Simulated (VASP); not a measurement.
# KTa16 (K/Ta(110)) in VASP: single point with PBEsol

Aim: the single point of KTa16 (K/Ta(110)) with PBEsol.

All numbers are computed with VASP 6.6.1; they aren't measurements. Logs are shortened: lines on timing, memory, paths and dates and some standing lists are left out, and cuts for length are marked.

### Step 1. The cell of the first run

The cell holds a slab with vacuum, 17 atoms: a = 5.733 Å, b = 5.733 Å, c = 28.525 Å, α = 90.00°, β = 90.00°, γ = 70.53°.

### Step 2. Single point, PBEsol

INCAR

```
PREC = Accurate
ENCUT = 520
EDIFF = 1E-6
ISMEAR = -1
SIGMA = 0.1
LREAL = Auto
LASPH = T
NELM = 80
ALGO = Normal
ISIF = 2
LWAVE = F
LCHARG = F
LDIPOL = T
IDIPOL = 3
DIPOL = 0.5 0.5 0.451
GGA = PS
NBANDS = 106
KPAR = 4
```

KPOINTS

```
regular mesh
0
Gamma
  6 6 1
```

POSCAR

```
KTa16
1.0
    4.6810468914     -3.3100000000      0.0000000000
    4.6810468914      3.3100000000      0.0000000000
    0.0000000000      0.0000000000     28.5250081404
Ta K
16 1
Direct
    0.0000000000      0.0000000000      0.3155126181
    0.2500000000      0.2500000000      0.3975642493
    0.0013076064     -0.0010030575      0.4783590232
    0.2506828849      0.2504304603      0.5562151369
    0.0000000000      0.5000000000      0.3155126181
    0.2500000000      0.7500000000      0.3975642493
   -0.0013076064      0.5010030575      0.4783590232
    0.2494008662      0.7510217530      0.5585903419
    0.5000000000      0.0000000000      0.3155126181
    0.7500000000      0.2500000000      0.3975642493
    0.5014251579     -0.0010759922      0.4783215208
    0.7493171151      0.2495695397      0.5562151369
    0.5000000000      0.5000000000      0.3155126181
    0.7500000000      0.7500000000      0.3975642493
    0.4985748421      0.5010759922      0.4783215208
    0.7505991338      0.7489782470      0.5585903419
    0.0000000000      0.2500000000      0.6666153633
```

Potentials or basis: VASP PAW PBE potentials, release 64 (Ta_pv, K_sv).

On the command line:

```console
> cat potpaw_PBE.64/Ta_pv/POTCAR potpaw_PBE.64/K_sv/POTCAR > POTCAR
> mpirun -np 4 vasp_std > vasp.out
```

OUTCAR:

```text
PREC = Accurate
   ENCUT = 520
   EDIFF = 1E-6
   ISMEAR = -1
   LREAL = Auto
   LASPH = T
   NELM = 80
   ISIF = 2
   GGA = PS

 ion  position               nearest neighbor table
   1  0.000  0.000  0.316-   5 2.87   9 2.87   5 2.87   9 2.87   6 2.87  10 2.87  13 3.31  13 3.31
                             2 3.31  14 3.31
   2  0.250  0.250  0.398-  11 2.84   7 2.84  10 2.87   6 2.87   6 2.87  10 2.87   5 2.87   9 2.87
                            15 3.28   3 3.28  14 3.31  14 3.31  13 3.31   1 3.31
   3  0.001  0.999  0.478-  12 2.77   8 2.82   6 2.83  10 2.84   7 2.86  11 2.87  11 2.87   7 2.87
                             4 3.23  16 3.28   2 3.28  14 3.29  15 3.29  15 3.33
   4  0.251  0.250  0.556-   7 2.77  11 2.78  12 2.86   8 2.87   8 2.87  12 2.88  15 3.22   3 3.23
                            16 3.31  16 3.32  17 3.46
   5  0.000  0.500  0.316-   1 2.87  13 2.87   1 2.87  13 2.87   2 2.87  14 2.87   9 3.31   9 3.31
                             6 3.31  10 3.31
   6  0.250  0.750  0.398-  15 2.83   3 2.83  14 2.87   2 2.87   2 2.87  14 2.87   1 2.87  13 2.87
                            11 3.29   7 3.29  10 3.31  10 3.31   5 3.31   9 3.31
   7  0.999  0.501  0.478-   4 2.77  16 2.82  14 2.83   2 2.84   3 2.86  15 2.87  15 2.87   3 2.87
                            12 3.23   8 3.28  10 3.28   6 3.29  11 3.29  11 3.33
   8  0.249  0.751  0.559-   3 2.82  15 2.82  16 2.86   4 2.87   4 2.87  16 2.87  11 3.27   7 3.28
                            12 3.31  12 3.32
   9  0.500  0.000  0.316-   1 2.87  13 2.87  13 2.87   1 2.87   2 2.87  14 2.87   5 3.31   5 3.31
                             6 3.31  10 3.31
  10  0.750  0.250  0.398-  15 2.84   3 2.84  14 2.87   2 2.87  14 2.87   2 2.87   1 2.87  13 2.87
                            11 3.28   7 3.28   6 3.31   6 3.31   5 3.31   9 3.31
  11  0.501  0.999  0.478-   4 2.78  16 2.82  14 2.83   2 2.84  15 2.86   3 2.87   3 2.87  15 2.87
                            12 3.22   8 3.27  10 3.28   6 3.29   7 3.29   7 3.33
  12  0.749  0.250  0.556-   3 2.77  15 2.78   4 2.86  16 2.87  16 2.87   4 2.88  11 3.22   7 3.23
                             8 3.31   8 3.32  17 3.46
  13  0.500  0.500  0.316-   5 2.87   9 2.87   9 2.87   5 2.87   6 2.87  10 2.87   1 3.31   1 3.31
                             2 3.31  14 3.31
  14  0.750  0.750  0.398-  11 2.83   7 2.83  10 2.87   6 2.87  10 2.87   6 2.87   5 2.87   9 2.87
                            15 3.29   3 3.29   2 3.31   2 3.31  13 3.31   1 3.31
  15  0.499  0.501  0.478-  12 2.78   8 2.82   6 2.83  10 2.84  11 2.86   7 2.87   7 2.87  11 2.87
                             4 3.22  16 3.27   2 3.28  14 3.29   3 3.29   3 3.33
  16  0.751  0.749  0.559-   7 2.82  11 2.82   8 2.86  12 2.87  12 2.87   8 2.87  15 3.27   3 3.28
                             4 3.31   4 3.32
  17  0.000  0.250  0.667-   4 3.46  12 3.46

  LATTYP: Found a base centered orthorhombic cell.
 ALAT       =     6.6200000000
 B/A-ratio  =     1.4142135624
 C/A-ratio  =     4.3089136164

  Lattice vectors:

 A1 = (  -4.6810468914,  -3.3100000000,   0.0000000000)
 A2 = (   4.6810468914,  -3.3100000000,   0.0000000000)
 A3 = (   0.0000000000,   0.0000000000,  28.5250081404)

Analysis of symmetry for initial positions (statically):
=====================================================================
 Subroutine PRICEL returns:
 Original cell was already a primitive cell.

 Routine SETGRP: Setting up the symmetry group for a
 base centered orthorhombic supercell.

 Subroutine GETGRP returns: Found  2 space group operations
 (whereof  1 operations were pure point group operations)
 out of a pool of  8 trial point group operations.

The static configuration has the point symmetry C_1 .
 The point group associated with its full space group is C_2 .

Analysis of symmetry for dynamics (positions and initial velocities):
=====================================================================
 Subroutine PRICEL returns:
 Original cell was already a primitive cell.

 Routine SETGRP: Setting up the symmetry group for a
 base centered orthorhombic supercell.

 Subroutine GETGRP returns: Found  2 space group operations
 (whereof  1 operations were pure point group operations)
 out of a pool of  8 trial point group operations.

The dynamic configuration has the point symmetry C_1 .
 The point group associated with its full space group is C_2 .

 Subroutine INISYM returns: Found  2 space group operations
 (whereof  1 operations are pure point group operations),
 and found     1 'primitive' translations

----------------------------------------------------------------------------------------

                                     Primitive cell

  volume of cell :     883.9481

  direct lattice vectors                    reciprocal lattice vectors
     4.681046891 -3.310000000  0.000000000     0.106813713 -0.151057402  0.000000000
     4.681046891  3.310000000  0.000000000     0.106813713  0.151057402  0.000000000
     0.000000000  0.000000000 28.525008140     0.000000000  0.000000000  0.035056958

  length of vectors
     5.733088173  5.733088173 28.525008140     0.185006778  0.185006778  0.035056958

  position of ions in fractional coordinates (direct lattice)
     0.000000000  0.000000000  0.315512618
     0.250000000  0.250000000  0.397564249
     0.001307606  0.998996942  0.478359023
     0.250682885  0.250430460  0.556215137
     1.000000000  0.500000000  0.315512618
     0.250000000  0.750000000  0.397564249
[... 9 lines left out ...]
     0.750599134  0.748978247  0.558590342
     1.000000000  0.250000000  0.666615363

  ion indices of the primitive-cell ions
   primitive index   ion index
                 1           1
                 2           2
                 3           3
                 4           4
                 5           5
                 6           6
[... 9 lines left out ...]
                16          16
                17          17

----------------------------------------------------------------------------------------

 KPOINTS: regular mesh

Automatic generation of k-mesh.
 Grid dimensions read from file:
 generate k-points for:    6    6    1

 Generating k-lattice:

  Cartesian coordinates                     Fractional coordinates (reciprocal lattice)
     0.017802286 -0.025176234  0.000000000     0.166666667 -0.000000000  0.000000000
     0.017802286  0.025176234  0.000000000    -0.000000000  0.166666667  0.000000000
     0.000000000  0.000000000  0.035056958     0.000000000  0.000000000  1.000000000

  Length of vectors
     0.030834463  0.030834463  0.035056958

  Shift w.r.t. Gamma in fractional coordinates (k-lattice)
     0.000000000  0.000000000  0.000000000

 Subroutine IBZKPT returns following result:
 ===========================================

 Found     20 irreducible k-points:

 Following reciprocal coordinates:
            Coordinates               Weight
  0.000000  0.000000  0.000000      1.000000
  0.166667 -0.000000  0.000000      2.000000
  0.000000 -0.166667  0.000000      2.000000
  0.333333  0.000000  0.000000      2.000000
  0.000000 -0.333333  0.000000      2.000000
  0.500000  0.000000  0.000000      1.000000
[... 12 lines left out ...]
 -0.333333  0.333333  0.000000      2.000000
  0.500000  0.500000  0.000000      1.000000
   k-points           NKPTS =     20   k-points in BZ     NKDIM =     20   number of bands    NBANDS=    106
   number of dos      NEDOS =    301   number of ions     NIONS =     17
   total plane-waves  NPLWV = 497664
   dimension x,y,z NGX =    48 NGY =   48 NGZ =  216
   dimension x,y,z NGXF=    96 NGYF=   96 NGZF=  432
   ions per type =              16   1
   NGX,Y,Z   is equivalent  to a cutoff of  13.92, 13.92, 12.59 a.u.
   NGXF,Y,Z  is equivalent  to a cutoff of  27.84, 27.84, 25.18 a.u.
 SYSTEM =  unknown system
   PREC   = accura    normal or accurate (medium, high low for compatibility)
   ISTART =      0    job   : 0-new  1-cont  2-samecut
   ICHARG =      2    charge: 1-file 2-atom 10-const
   ISPIN  =      1    spin polarized calculation?
   LNONCOLLINEAR =      F non collinear calculations
   LSORBIT =      F    spin-orbit coupling
   LASPH  =      T    aspherical Exc in radial PAW
   ENCUT  =  520.0 eV  38.22 Ry    6.18 a.u.  10.66 10.66 53.04*2*pi/ulx,y,z
   NELM   =     80;   NELMIN=  2; NELMDL= -5     # of ELM steps
   EDIFF  = 0.1E-05   stopping-criterion for ELM
   LREAL  =      T    real-space projection
   EDIFFG = 0.1E-04   stopping-criterion for IOM
   NSW    =      0    number of steps for IOM
   IBRION =     -1    ionic relax: 0-MD 1-quasi-New 2-CG
   NFREE  =      0    steps in history (QN), initial steepest desc. (CG)
   ISIF   =      2    stress and relaxation
   ISYM   =      2    0-nonsym 1-usesym 2-fastsym
   POTIM  = 0.5000    time-step for ionic-motion
   TEBEG  =    0.0;   TEEND  =   0.0 temperature during run
   PSTRESS=    0.0 pullay stress
   NELECT =     185.0000    total number of electrons
   NUPDOWN=      -1.0000    fix difference up-down
   EMIN   =  10.00;   EMAX   =-10.00  energy-range for DOS
   EFERMI =   0.00;   METHOD = LEGACY
   ISMEAR =    -1;   SIGMA  =   0.10  broadening in eV -4-tet -1-fermi 0-gaus
   EFERMI_NEDOS =   21; number of points for ismear=-14 and -15
   IALGO  =     38    algorithm
   IMIX   =      4    mixing-type and parameters
     AMIX     =   0.40;   BMIX     =  1.00
     AMIX_MAG =   1.60;   BMIX_MAG =  1.00
  volume/ion in A,a.u.               =      52.00       350.89
  Fermi-wavevector in a.u.,A,eV,Ry     =   0.971978  1.836772 12.853988  0.944741
  Thomas-Fermi vector in A             =   2.102239
   LORBIT       =      0    0 simple, 1 ext, 2 COOP (PROOUT), +10 PAW based schemes
   GGA     = PS    functional components
   LHFCALC =     F    Hartree Fock is set to
   AEXX    =    0.0000 exact exchange contribution
   IVDW    =     0    specifies the selected vdW correction
   LEPSILON=     F    determine dielectric tensor
   LRPA    =     F    only Hartree local field effects (RPA)
 non-spin polarized calculation
  energy-cutoff  :      520.00
  volume of cell :      883.95
 maximum number of plane-waves:     23852
 NGX is ok and might be reduce to    48
   NGX = 21   NGY = 21   NGZ =107

 dipolmoment           0.000000      0.000000      0.593691 electrons x Angstroem

 number of electron     184.9999997 magnetization

 dipolmoment           0.000000      0.000000     -0.595185 electrons x Angstroem

 Free energy of the ion-electron system (eV)
  ---------------------------------------------------
  ext. energy  EPLUGINS =         0.00000000
  ---------------------------------------------------
  free energy    TOTEN  =      -193.07718795 eV

  energy without entropy =     -192.34453239  energy(sigma->0) =     -192.71086017

 E-fermi :  -0.2061     XC(G=0):  -5.3585

 val. band max:       -0.2063929470   @ k =  -0.3333   0.1667   0.0000
 cond. band min:      -0.1959968871   @ k =  -0.3333   0.3333   0.0000
 fundamental gap:      0.0103960599
 Fermi energy:        -0.2061454376

 k-point     1 :       0.0000    0.0000    0.0000
  band No.  band energies     occupation
      1     -34.6587      2.00000
      2     -34.6521      2.00000
      3     -34.6519      2.00000
      4     -34.6516      2.00000
      5     -34.6396      2.00000
      6     -34.6190      2.00000
[... 96 lines left out ...]
    103       1.6518      0.00000
    104       2.0419      0.00000

 k-point     2 :       0.1667   -0.0000    0.0000
  band No.  band energies     occupation
      1     -34.6386      2.00000
      2     -34.6265      2.00000
      3     -34.6229      2.00000
      4     -34.6121      2.00000
      5     -34.6019      2.00000
      6     -34.5825      2.00000
[... 1918 lines left out ...]
 k-point    20 :       0.5000    0.5000    0.0000
  band No.  band energies     occupation
      1     -34.4549      2.00000
      2     -34.4543      2.00000
      3     -34.4218      2.00000
      4     -34.4190      2.00000
      5     -34.3824      2.00000
      6     -34.3800      2.00000
[... 96 lines left out ...]
    103       0.8442      0.00005
    104       0.8483      0.00005
 [bands above 104 left out]

------------------------ aborting loop because EDIFF is reached ----------------------------------------

 vacuum level on the upper side and lower side of the slab       (xc-potential included)        -1.955         1.496

  FORCE on cell =-STRESS in cart. coord.  units (eV):
  Direction    XX          YY          ZZ          XY          YZ          ZX
  --------------------------------------------------------------------------------------
  -------------------------------------------------------------------------------------
  Total      -22.2671328    -21.0136368     -9.5579200     -0.0536385      0.0000000      0.0000000
  in kB      -40.3597180    -38.0877261    -17.3239618     -0.0972211      0.0000000      0.0000000
  external PRESSURE =     -31.9238020 kB  Pullay stress =       0.0000000 kB

 VOLUME and BASIS-vectors are now :
 -----------------------------------------------------------------------------
  energy-cutoff  :      520.00
  volume of cell :      883.95
      direct lattice vectors                 reciprocal lattice vectors
     4.681046891 -3.310000000  0.000000000     0.106813713 -0.151057402  0.000000000
     4.681046891  3.310000000  0.000000000     0.106813713  0.151057402  0.000000000
     0.000000000  0.000000000 28.525008140     0.000000000  0.000000000  0.035056958

 POSITION                                       TOTAL-FORCE (eV/Angst)
 -----------------------------------------------------------------------------------
      0.00000      0.00000      9.00000        -0.000970      0.011201      0.732105
      2.34052      0.00000     11.34052         0.003200      0.005217     -0.630628
      4.68247      3.30235     13.64520        -0.006795      0.001235      0.087010
      2.34574     -0.00084     15.86604        -0.011768      0.008722     -0.180435
      2.34052      1.65500      9.00000         0.000970     -0.011201      0.732105
      4.68105      1.65500     11.34052         0.005841      0.006443     -0.608525
[... 9 lines left out ...]
      7.01959     -0.00537     15.93379         0.003432     -0.010701     -0.198507
      1.17026      0.82750     19.01521         0.000000     -0.000000     -0.008741
 -----------------------------------------------------------------------------------
    total drift:                               -0.000000     -0.000000      0.001019

  FREE ENERGIE OF THE ION-ELECTRON SYSTEM (eV)
  ---------------------------------------------------
  free  energy   TOTEN  =      -193.0771879460 eV

  energy  without entropy=     -192.3445323938  energy(sigma->0) =     -192.71086017

 vacuum level on the upper side and lower side of the slab         0.975         4.500
```

Run time: 52 min. Hardware: 4 MPI ranks of AMD EPYC 7R43 (Zen 3), shared host; peak memory 1.6 GiB.

Results:

| Property | Result |
| --- | --- |
| Free energy | -193.0772 eV |
| Largest force | 0.732 eV/Å |

Forces on the atoms (eV/Å):
```
Ta  -0.001  0.011  0.732
Ta   0.003  0.005 -0.631
Ta  -0.007  0.001  0.087
Ta  -0.012  0.009 -0.180
Ta   0.001 -0.011  0.732
Ta   0.006  0.006 -0.609
Ta   0.007 -0.001  0.087
Ta  -0.003  0.011 -0.199
Ta   0.001  0.011  0.719
Ta  -0.003 -0.005 -0.631
Ta  -0.007  0.001  0.085
Ta   0.012 -0.009 -0.180
Ta  -0.001 -0.011  0.719
Ta  -0.006 -0.006 -0.609
Ta   0.007 -0.001  0.085
Ta   0.003 -0.011 -0.199
K    0.000  0.000 -0.009
```

Caveat: the PAW data sets were made with another functional, which shifts forces and pressure a little; spin-orbit coupling is left out, which moves the levels of the heavy elements.
